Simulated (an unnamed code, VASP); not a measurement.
**ReSe: VASP beside the unnamed code**

Wanted: the spread between two codes on one cell, functional and k mesh. The cell is generated by rule, not measured, and may not be a known phase. The cell is taken from a series of runs on this material, whose earlier steps may have relaxed, scaled, displaced or heated it; both programs get it as it stands.

Calculated with the unnamed code; plane waves, with VASP 6.6.1 beside it; PBEsol.

The structure was built from a prototype and need not be the compound's stable phase.

## 1. The structure

Symmetry: F-43m, No. 216, cubic system. The conventional cell has a = 5.485 Å, b = 5.485 Å, c = 5.485 Å, α = 90.00°, β = 90.00°, γ = 90.00°. Nearest to Re lie 4 Se at 2.38 Å. Se has 4 Re at 2.38 Å nearest. Farther neighbours and most contacts between anions are not listed.

## 2. VASP: relaxation of cell and atoms, PBEsol

The relaxed volume is the usual yardstick between codes: in a stiff, nearly cubic crystal its relative difference is about their pressure difference at one cell divided by the bulk modulus.

Lines of VASP's logs that name or quote its potential files are left out.

File INCAR:

```
ALGO = Fast
EDIFF = 1E-6
EDIFFG = -0.005
ENCUT = 600
GGA = PS
IBRION = 2
ISIF = 3
ISMEAR = 0
LASPH = T
LCHARG = F
LREAL = F
LWAVE = F
NELM = 100
NSW = 100
PREC = Accurate
SIGMA = 0.1
```

File POSCAR:

```
ReSe
1.0
    0.0000000000      2.7424346748      2.7424346748
    2.7424346748      0.0000000000      2.7424346748
    2.7424346748      2.7424346748      0.0000000000
Re Se
1 1
Direct
    0.0000000000      0.0000000000      0.0000000000
    0.2500000000      0.2500000000      0.2500000000
```

File KPOINTS:

```
k-points
0
Gamma
  14 14 14
```

PAW data sets: Re and Se (PBE family, release 64).

The run is started by

```bash
mpirun -np 1 vasp_std > vasp.out
```

Numbers of over 12 decimals in the logs are rounded to 6 here.

What it wrote:

```text
[banner, memory and clock lines left out]
POSCAR found type information on POSCAR ReSe
 POSCAR found :  2 types and       2 ions
|                                                                             |
|                                                                             |
|     You enforced a specific xc type in the INCAR file but a different       |
|     [... a line on the potential file left out ...]
|     I HOPE YOU KNOW WHAT YOU ARE DOING!                                     |
|                                                                             |

 LDA part: xc-table for (Slater+PW92), standard interpolation
 POSCAR, INCAR and KPOINTS ok, starting setup
 FFT: planning ... GRIDC
 FFT: planning ... GRID_SOFT
 FFT: planning ... GRID
 WAVECAR not read
 entering main loop
N       E                     dE             d eps       ncg     rms          rms(c)
DAV:   1     0.514724733241E+02    0.51472E+02   -0.63850E+03  3262   0.138E+03
DAV:   2    -0.118460106164E+02   -0.63318E+02   -0.60362E+02  3284   0.260E+02
DAV:   3    -0.157172264869E+02   -0.38712E+01   -0.36464E+01  3432   0.970E+01
DAV:   4    -0.158086243011E+02   -0.91398E-01   -0.87741E-01  3916   0.956E+00
DAV:   5    -0.158094589544E+02   -0.83465E-03   -0.82137E-03  3584   0.625E-01    0.250E+01
RMM:   6    -0.154695853446E+02    0.33987E+00   -0.21716E-01  2339   0.181E+01    0.102E+01
RMM:   7    -0.155012722589E+02   -0.31687E-01   -0.10125E+00  2766   0.835E+00    0.246E+00
RMM:   8    -0.154821580855E+02    0.19114E-01   -0.62031E-02  2569   0.469E+00    0.283E+00
RMM:   9    -0.154678209031E+02    0.14337E-01   -0.35334E-02  2501   0.420E+00    0.642E-01
RMM:  10    -0.154687089074E+02   -0.88800E-03   -0.13358E-02  2766   0.763E-01    0.159E-01
RMM:  11    -0.154688129694E+02   -0.10406E-03   -0.13021E-03  2798   0.307E-01    0.647E-02
RMM:  12    -0.154687574237E+02    0.55546E-04   -0.51074E-04  2548   0.465E-01    0.289E-02
RMM:  13    -0.154687750018E+02   -0.17578E-04   -0.22929E-04  2554   0.137E-01    0.212E-02
RMM:  14    -0.154687774727E+02   -0.24710E-05   -0.41725E-05  1949   0.632E-02    0.860E-03
RMM:  15    -0.154687779630E+02   -0.49025E-06   -0.59203E-06  1668   0.666E-02
   1 F= -.15468778E+02 E0= -.15462830E+02  d E =-.154688E+02
       N       E                     dE             d eps       ncg     rms          rms(c)
DAV:   1    -0.154791079699E+02   -0.10330E-01   -0.65087E-01  3362   0.436E+01    0.208E+00
RMM:   2    -0.154675246106E+02    0.11583E-01   -0.63954E-03  2302   0.353E+00    0.479E-01
RMM:   3    -0.154667509629E+02    0.77365E-03   -0.30724E-02  2764   0.203E+00    0.152E-01
RMM:   4    -0.154666827887E+02    0.68174E-04   -0.23209E-03  2712   0.722E-01    0.121E-01
RMM:   5    -0.154667399565E+02   -0.57168E-04   -0.82298E-04  2763   0.301E-01    0.575E-02
RMM:   6    -0.154667447517E+02   -0.47952E-05   -0.15396E-04  2742   0.139E-01    0.859E-03
RMM:   7    -0.154667450413E+02   -0.28964E-06   -0.37446E-05  2388   0.472E-02    0.652E-03
RMM:   8    -0.154667451093E+02   -0.67918E-07   -0.48821E-06  1651   0.623E-02
   2 F= -.15466745E+02 E0= -.15460658E+02  d E =0.203285E-02
       N       E                     dE             d eps       ncg     rms          rms(c)
DAV:   1    -0.154750165001E+02   -0.82715E-02   -0.31378E-01  3208   0.312E+01    0.142E+00
RMM:   2    -0.154698082363E+02    0.52083E-02   -0.28427E-03  2300   0.238E+00    0.308E-01
RMM:   3    -0.154694513284E+02    0.35691E-03   -0.13607E-02  2766   0.135E+00    0.110E-01
RMM:   4    -0.154694197569E+02    0.31572E-04   -0.10145E-03  2697   0.491E-01    0.798E-02
RMM:   5    -0.154694476094E+02   -0.27853E-04   -0.37740E-04  2764   0.203E-01    0.398E-02
RMM:   6    -0.154694531639E+02   -0.55545E-05   -0.67261E-05  2723   0.854E-02    0.522E-03
RMM:   7    -0.154694535574E+02   -0.39351E-06   -0.13401E-05  1912   0.371E-02    0.537E-03
RMM:   8    -0.154694531901E+02    0.36737E-06   -0.17822E-06  1570   0.816E-02
   3 F= -.15469453E+02 E0= -.15463458E+02  d E =-.675227E-03
[... lines that VASP prints between these steps are left out, but for these:]
 reached required accuracy - stopping structural energy minimisation
```

Hardware: 1 MPI rank of an x86-64 processor (model not recorded), shared host.

OUTCAR, selected parts (step 2):

```text
 ion  position               nearest neighbor table
   1  0.000  0.000  0.000-   2 2.38   2 2.38   2 2.38   2 2.38
   2  0.250  0.250  0.250-   1 2.38   1 2.38   1 2.38   1 2.38

----------------------------------------------------------------------------------------

  volume of cell :      41.2514

  direct lattice vectors                    reciprocal lattice vectors
     0.000000000  2.742434675  2.742434675    -0.182319748  0.182319748  0.182319748
     2.742434675  0.000000000  2.742434675     0.182319748 -0.182319748  0.182319748
     2.742434675  2.742434675  0.000000000     0.182319748  0.182319748 -0.182319748

 Following reciprocal coordinates:
            Coordinates               Weight
  0.000000  0.000000  0.000000      1.000000
  0.071429  0.000000  0.000000      8.000000
  0.142857  0.000000  0.000000      8.000000
  0.214286  0.000000  0.000000      8.000000
  0.285714  0.000000  0.000000      8.000000
  0.357143  0.000000  0.000000      8.000000
  0.428571  0.000000  0.000000      8.000000
  0.500000  0.000000  0.000000      4.000000
  0.071429  0.071429  0.000000      6.000000
  0.142857  0.071429  0.000000     24.000000
  0.214286  0.071429  0.000000     24.000000
  0.285714  0.071429  0.000000     24.000000
  0.357143  0.071429  0.000000     24.000000
  0.428571  0.071429  0.000000     24.000000
  0.500000  0.071429  0.000000     24.000000
 -0.428571  0.071429  0.000000     24.000000
 -0.357143  0.071429  0.000000     24.000000
 -0.285714  0.071429  0.000000     24.000000
 -0.214286  0.071429  0.000000     24.000000
 -0.142857  0.071429  0.000000     24.000000
 -0.071429  0.071429  0.000000     12.000000
  0.142857  0.142857  0.000000      6.000000
  0.214286  0.142857  0.000000     24.000000
  0.285714  0.142857  0.000000     24.000000
 [... further k-points ...]
   k-points           NKPTS =    104   k-points in BZ     NKDIM =    104   number of bands    NBANDS=     10
   number of dos      NEDOS =    301   number of ions     NIONS =      2
   total plane-waves  NPLWV =  32768
[...]
8       8.0453      0.00000
      9       8.0454      0.00000
     10       8.4940      0.00000

 k-point     7 :       0.4286    0.0000    0.0000
  band No.  band energies     occupation
      1      -9.6722      2.00000
      2      -1.4681      2.00000
      3      -0.0636      2.00000
      4      -0.0636      2.00000
      5       4.3622      2.00000
      6       4.3622      2.00000
      7       4.6776      1.99976
      8       7.5429      0.00000
      9       7.5430      0.00000
     10       8.5404      0.00000

 k-point     8 :       0.5000    0.0000    0.0000
  band No.  band energies     occupation
      1      -9.6243      2.00000
      2      -1.4836      2.00000
      3      -0.0488      2.00000
      4      -0.0488      2.00000
      5       4.4487      2.00000
      6       4.4550      2.00000
      7       4.4550      2.00000
      8       7.3392      0.00000
      9       7.3392      0.00000
     10       8.5392      0.00000

 k-point     9 :       0.0714    0.0714    0.0000
  band No.  band energies     occupation
      1     -10.4630      2.00000
      2      -0.6116      2.00000
      3      -0.4386      2.00000
      4      -0.4386      2.00000
      5       3.9652      2.00000
      6       4.1130      2.00000
      7       6.2759      0.00000
      8       9.5811      0.00000
      9       9.5826      0.00000
     10       9.8235      0.00000

 [... further k-points ...]

------------------------ aborting loop because EDIFF is reached ----------------------------------------

  FORCE on cell =-STRESS in cart. coord.  units (eV):
  Direction    XX          YY          ZZ          XY          YZ          ZX
  --------------------------------------------------------------------------------------
  augment     5.06025     5.06025     5.06025    -0.00000    -0.00000    -0.00000
  -------------------------------------------------------------------------------------
  Total       -0.0033944     -0.0033944     -0.0033944      0.0000000     -0.0000000      0.0000000
  in kB       -0.1310874     -0.1310874     -0.1310874      0.0000000     -0.0000000      0.0000000
  external PRESSURE =      -0.1310874 kB  Pullay stress =       0.0000000 kB

 VOLUME and BASIS-vectors are now :
 -----------------------------------------------------------------------------
  energy-cutoff  :      600.00
  volume of cell :       41.49
      direct lattice vectors                 reciprocal lattice vectors
    -0.000000000  2.747651590  2.747651590    -0.181973581  0.181973581  0.181973581
     2.747651590 -0.000000000  2.747651590     0.181973581 -0.181973581  0.181973581
     2.747651590  2.747651590  0.000000000     0.181973581  0.181973581 -0.181973581

 POSITION                                       TOTAL-FORCE (eV/Angst)
 -----------------------------------------------------------------------------------
      0.00000      0.00000      0.00000        -0.000000     -0.000000     -0.000000
      1.37383      1.37383      1.37383         0.000000      0.000000      0.000000
 -----------------------------------------------------------------------------------
    total drift:                                0.000000      0.000000      0.000000

  FREE ENERGIE OF THE ION-ELECTRON SYSTEM (eV)
  ---------------------------------------------------
  free  energy   TOTEN  =       -15.4694531901 eV

  energy  without entropy=      -15.4574634380  energy(sigma->0) =      -15.46345831

 reached required accuracy - stopping structural energy minimisation

[... 15 further parts left out ...]
```

CONTCAR:

```
ReSe
   1.00000000000000
    -0.0000000000000000    2.7476515903294625    2.7476515903294625
     2.7476515903294625   -0.0000000000000000    2.7476515903294625
     2.7476515903294625    2.7476515903294625    0.0000000000000000
  Re              Se
     1     1
Direct
     0.0000000000000000    0.0000000000000000    0.0000000000000000
     0.2500000000000000    0.2500000000000000    0.2500000000000000
```

This run has no spin polarisation, so a moment on Re, if there is one, isn't seen. Its electron count is odd, so without a moment it is a metal by construction. The data set Re keeps the semicore shell frozen, which is cheaper and a little less accurate.

## 3. The unnamed code: relaxation of cell and atoms, PBEsol

The unnamed code runs on its default PAW (the set named soft_2) files.

The same cell, functional, mesh and smearing now go to the unnamed code, which takes its cutoff from its data sets.

File input.yaml:

```yaml
crystal:
  lattice:
    - [0.0, 2.7424346748, 2.7424346748]
    - [2.7424346748, 0.0, 2.7424346748]
    - [2.7424346748, 2.7424346748, 0.0]
  atoms:
    - { symbol: Re, position: [0.0, 0.0, 0.0] }
    - { symbol: Se, position: [0.25, 0.25, 0.25] }
kpoints:
  mp_grid: { grid: [14, 14, 14] }
hamiltonian:
  xc: pbesol
scf:
  occupations: { method: gaussian, width: 0.1 }
output:
  forces: true
  stress: true
  eigenvalues: true
  write_density: true
  write_potential: true
  elf: true
  volumetric_format: npy
relax:
  adjacent_minimum: "off"
  f_tol: 0.005
  max_steps: 80
  cell: { stress_tol: 0.05 }
```

The run is started by

```bash
dft run input.yaml --threads 4 --pin off --max-ram 8192MiB --backend cpu --events-out ev --progress --plain --runs-dir out
```

What it wrote:

```text
Engine: dft, aarch64-unknown-linux-gnu
Pseudopotentials: kind: paw
Pseudopotential: Re, paw, valence charge 15, recommended cutoff 420 eV (normal), Re.paw
Pseudopotential: Se, paw, valence charge 16, recommended cutoff 420 eV (normal), Se.paw
Functional definition: PBEsol
  exchange = pbesol_x
  correlation = pbesol_c
Crystal: 2 atoms, lattice volume = 41.251 Å³
Basis set: ecut = 420 eV, 869 PW (Γ), exchange–correlation on 54×54×54 points (8 copies of the dense FFT grid, shifted against one another)
Bands: 20, of which v1, the nominal top of the filled ones, is band 16 counted from 1 (15 counted from 0)
Symmetry: 24 space group operations
Space group: F-43m (ITA 216), of the structure as read, at distance tolerance 3.5e-5 Å
k-points: 104 of 2744 (time reversal used)
Non-local potential: Re, projectors of the file, l = 0: 3, l = 1: 2, l = 2: 2, l = 3: 1
Non-local potential: Se, projectors of the file, l = 0: 2, l = 1: 2, l = 2: 3, l = 3: 1
PAW form: soft (Blöchl's): semilocal exchange-correlation on the pseudo side does not see the compensation charge
PAW frozen core: Re, regenerated for the run's functional, and the local potential with it (the file was generated under x = pbe(κ = 0.804, μ = 0.219515), c = pbe(β = 0.066725))
PAW frozen core: Se, regenerated for the run's functional, and the local potential with it (the file was generated under x = pbe(κ = 0.804, μ = 0.219515), c = pbe(β = 0.066725))
PAW one-centre angular grid: Re, 590 points (default); XC on 64 Gauss nodes
PAW one-centre angular grid: Se, 590 points (default); XC on 64 Gauss nodes
Initial density: superposition of atomic densities (neutral atoms: chi_scale 0, normalization atom), corrected by the library's trained network
Initial wavefunctions: pseudopotential atomic-orbital guess
Functional: x = pbesol(κ = 0.804, μ = 0.123457), c = pbesol(β = 0.046)
SCF iter   1: F=—  HF=-16159.705189 eV  |F-HF|=—  |Δ(HF+E_count)|=         —  Δρ=3.09e-3  dr2=2.13e-3  ethr=1.77e-3  ⟨swp⟩=5.1  Hψ=9421  notcnv=0
preconditioner: auto → LDOS  [metal: Δε(μ)=0.019 eV  Ē_g=9.082 eV  σ=0.100 eV  W_gap=0.11  n_scr=14 (ndim 8)  ℏωp=20.8 eV  f_vac=0.017  D(μ)=2.39/eV (n_scr^D=14)  β→1.0]
SCF iter   2: F=—  HF=-16159.706037 eV  |F-HF|=—  |Δ(HF+E_count)|=   8.48e-4  Δρ=1.10e-3  dr2=4.08e-4  ethr=6.86e-6  ⟨swp⟩=2.0  Hψ=4528  notcnv=0
SCF iter   3: F=—  HF=-16159.705801 eV  |F-HF|=—  |Δ(HF+E_count)|=   2.35e-4  Δρ=2.31e-4  dr2=2.77e-5  ethr=1.32e-6  ⟨swp⟩=2.0  Hψ=3661  notcnv=0
SCF iter   4: F=—  HF=-16159.705789 eV  |F-HF|=—  |Δ(HF+E_count)|=   1.22e-5  Δρ=1.09e-4  dr2=4.49e-6  ethr=8.92e-8  ⟨swp⟩=2.0  Hψ=3546  notcnv=0
SCF iter   5: F=—  HF=-16159.705788 eV  |F-HF|=—  |Δ(HF+E_count)|=   1.65e-6  Δρ=2.35e-5  dr2=1.89e-7  ethr=1.45e-8  ⟨swp⟩=2.0  Hψ=3546  notcnv=0
SCF iter   6: F=-16159.705788 eV  HF=-16159.705788 eV  |F-HF|=1.67e-9  |Δ(HF+E_count)|=   1.53e-8  Δρ=3.61e-6  dr2=6.23e-9  ethr=3.23e-10  ⟨swp⟩=8.8  Hψ=13016  notcnv=0
SCF 1 converged in 6 iterations: F = -16159.705788 eV  dr2 = 6.23e-9
  greatest PAW one-centre occupation: 1.000 electrons in one spin orbital (limit 2), on the Se atom at site 1 (counted from 0), in its partial waves of l = 2
relax step   1: F+E_penalty+E_count = -16159.70578762 eV  Δ(F+E_penalty+E_count) = +0.000e0 eV  max|allowed force component| = 2.429e-17 eV/Å  Δτ_max = 0.0000 Å  P = -0.067 GPa  Ω = 41.251 Å³  (6 SCF iters, dr2 threshold 1.00e-7 eV, accepted)
[...]
relax step   2: F+E_penalty+E_count = -16159.70579874 eV  Δ(F+E_penalty+E_count) = -1.112e-5 eV  max|allowed force component| = 3.238e-17 eV/Å  Δτ_max = 0.0000 Å  P = +0.025 GPa  Ω = 41.227 Å³  energy of the carried Pulay correction = +7.881e-6 eV  (4 SCF iters, dr2 threshold 1.13e-8 eV, accepted)
[...]
relax step   3: F+E_penalty+E_count = -16159.70579039 eV  Δ(F+E_penalty+E_count) = +8.348e-6 eV  max|allowed force component| = 3.123e-17 eV/Å  Δτ_max = 0.0000 Å  P = +0.025 GPa  Ω = 41.227 Å³  stress off target by 2.49e-2 GPa  SCF on the basis re-selected at this cell (its energy is not comparable with the rows above)  (4 SCF iters)
basis re-selected at this cell: Δ(F+E_penalty+E_count) = +8.348e-6 eV, ΔP = +0.000 GPa vs the last step (what re-selecting the basis moved, of the pressure what is left beyond the Pulay correction that the steps carried, after the strain that the cell walked since its last selection, with what the two solves' SCF thresholds leave and, on support functions, any second-order correction that the steps lacked; it is no m [...]
SCF converged after 4 iterations
Free energy (F): -16159.705790 eV
Harris-Foulkes:  -16159.705790 eV  (|F-HF|=1.46e-11)
Internal energy: -16159.693883 eV  (E = F + TS)
E sigma→0 (E₀):  -16159.699836 eV
Entropy (-TS):   -0.011908 eV (-5.954 meV/atom)
Fermi energy:    13.541085 eV
--- Per-component energies (eV) ---
  E_band       = -542.506100
  E_kinetic    = 661.415019
  E_local      = -3627.049023  (includes V_loc(G=0)·N_el)
  E_nonlocal   = -534.486544
  E_hartree    = 1645.056203
  E_xc         = -502.706847
  E_vxc        = -400.058596  (∫ρ·V_xc dr)
  E_paw        = -10402.350989  (= ΣΔE_a)
  E_vpaw       = 67.561254  (= ΣTr[D̂ρ^β])
  E_aug_tail   = -0.000582  (compensation charges beyond the density's cutoff)
  E_ewald      = -3400.812830
  E_core_change = 1.241712  (= ΣΔE_core)
  E_smearing   = -0.011908  (= −TS)
  E_closure    = -0.000000  (closes the sum)
  Σ components = -16159.705790   (vs F -16159.705790, Δ=0.00e0)
--- Forces (eV/Å), atoms counted from 1 ---
  atom   1  Re    -0.00000000     0.00000000     0.00000000
  atom   2  Se    -0.00000000     0.00000000     0.00000000
  max |Σ_I F_I| component: 1.09e-16 eV/Å
--- Stress (GPa, compression-positive) ---
        0.024888       0.000000       0.000000
        0.000000       0.024888      -0.000000
        0.000000       0.000000       0.024888
  P = ⅓ Tr σ = 0.0249 GPa (0.249 kbar)
--- Band table (eV; the first three rows and the last of 104) ---
  k-point 0: bands = [... 12 lower, 8.0913, 12.6664, 12.6664, 14.5886, 18.4407, 18.4407, 18.4407, 21.2941]
  k-point 1: bands = [... 12 lower, 8.1177, 12.6413, 12.6413, 14.7932, 18.1485, 18.4050, 18.4050, 20.9947]
  k-point 2: bands = [... 12 lower, 8.1900, 12.5895, 12.5895, 15.3144, 17.3660, 18.2360, 18.2360, 20.4720]
  k-point 103: bands = [... 12 lower, 9.4020, 11.4100, 12.4822, 13.4207, 14.4769, 15.7516, 21.1545, 21.3800]
--- Relaxed structure (2 steps of the walk, 2 accepted, 1 SCFs on fresh bases) ---
  F+E_penalty+E_count = -16159.70579039 eV   max|allowed force component| = 3.123e-17 eV/Å   (the final SCF, on the basis selected at the relaxed cell)
  cell:  # Å, volume = 41.2270 Å³
    - [0, 2.741892, 2.741892]
    - [2.741892, 0, 2.741892]
    - [2.741892, 2.741892, 0]
  atoms:
    - { symbol: Re, position: [0, 0, 0] }
    - { symbol: Se, position: [0.25, 0.25, 0.25] }
```

Run time: 6.1 s. Hardware: 4 threads of Arm Neoverse V2, shared host; peak memory 0.38 GiB.

## 4. Differences

Known differences besides the potentials themselves: the data sets hold 31 valence electrons in the unnamed code (on its default PAW (the set named soft_2) files) and 13 in VASP; the cutoff is 420 eV in the unnamed code and 600 eV in VASP; the unnamed code makes its cores anew for this functional, VASP keeps those of its PBE data sets; the unnamed code adds a Pulay correction to the stress that steers its cell, VASP none. Total energies have different zeros and are not compared.

The two programs side by side:

| quantity | unnamed code | VASP | difference |
| --- | --- | --- | --- |
| volume (Å³) | 41.23 | 41.49 | -0.63 % |
| edge a after relaxation, in the typed setting (Å) | 3.878 | 3.886 | -0.21 % |

## 5. Results

```
difference in volume (relaxation of cell and atoms, PBEsol) : -0.63 %
```

In words: The difference in volume is -0.63 % (relaxation of cell and atoms, PBEsol), within the 1.2 % picked in this series as the mark of a large difference, as far as the stopping tolerances let one tell. The data sets hold unlike numbers of valence electrons (31 in the unnamed code and 13 in VASP), so part of the differences may come from the potentials. How closely two codes agree says nothing of how well the functional describes the real material.

[Lines on the potential files, build, host, timing and source positions are cut from VASP's logs without a mark.]

[Logs are printed without paths, hosts, clocks, repeated set-up lines and the standing remarks that a program may print on its own settings, such as how far it seeks lower states.]

[Hosts, paths, dates, database ids (printed as entryN), source tags and the programs' standing remarks are cut or masked in the printed files.]

[VASP runs that did not converge can be left out without a line of their own.]
